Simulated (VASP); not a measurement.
VASP ran on this input.

**INCAR**
```
ALGO = Normal
EDIFF = 1E-6
EDIFFG = -0.02
ENCUT = 520
GGA = PE
IBRION = 2
ISIF = 3
ISMEAR = 1
ISPIN = 2
IVDW = 12
LASPH = .TRUE.
LCHARG = .FALSE.
LMAXMIX = 4
LORBIT = 10
LREAL = .FALSE.
LWAVE = .FALSE.
MAGMOM = 2*3.6 2*0.0
NELM = 100
NSW = 60
PREC = Accurate
SIGMA = 0.1
SYSTEM = MnAs
```

KPOINTS:
```
Automatic mesh
0
Gamma
9 9 5
0 0 0
```

File POSCAR:
```
MnAs
1
    1.7965425635    -3.1117025472     0.0000000000
    1.7965425635     3.1117025472     0.0000000000
    0.0000000000     0.0000000000     5.4281896097
Mn As
2 2
Direct
  0.0000000000   0.0000000000   0.5000000000
  0.0000000000   0.0000000000   0.0000000000
  0.3333330000   0.6666670000   0.2500000000
  0.6666670000   0.3333330000   0.7500000000
```

POTCAR, in this order: Mn_pv As (PBE.64 set). Program: vasp_std.

Write an equivalent input for the unnamed code.

One equivalent input (not run):
Unnamed-code input:
```yaml
crystal:
  lattice:
    - [1.7965426, -3.1117025, 0.0000000]
    - [1.7965426, 3.1117025, 0.0000000]
    - [0.0000000, 0.0000000, 5.4281896]
  atoms:
    - { symbol: Mn, position: [0.0000000, 0.0000000, 0.5000000], spin: 3.6 }
    - { symbol: Mn, position: [0.0000000, 0.0000000, 0.0000000], spin: 3.6 }
    - { symbol: As, position: [0.3333330, 0.6666670, 0.2500000] }
    - { symbol: As, position: [0.6666670, 0.3333330, 0.7500000] }
kpoints:
  mp_grid: { grid: [9, 9, 5] }
hamiltonian:
  xc: pbe
  dispersion: d3bj
  pseudopotentials: { kind: paw }
magnetization: { spin_polarized: true }
scf:
  occupations: { method: methfessel_paxton, width: 0.1 }
  max_iter: 100
relax:
  max_steps: 60
  f_tol: 0.02
  cell: {}
output: { forces: true, stress: true, eigenvalues: true }
```
Limits of the translation: each code has its own PAW files, so the cut-off isn't converted (ENCUT is set for VASP's; basis.ecutwfc is left out, and the unnamed code then takes the one that its files recommend); the unnamed code stops its SCF on the density residual and VASP on the energy change (EDIFF).

The compound is MnAs in the NiAs type structure. This run relaxes it. Symmetry was kept, so distortions that lower it aren't found. The start is the result of an earlier pass.
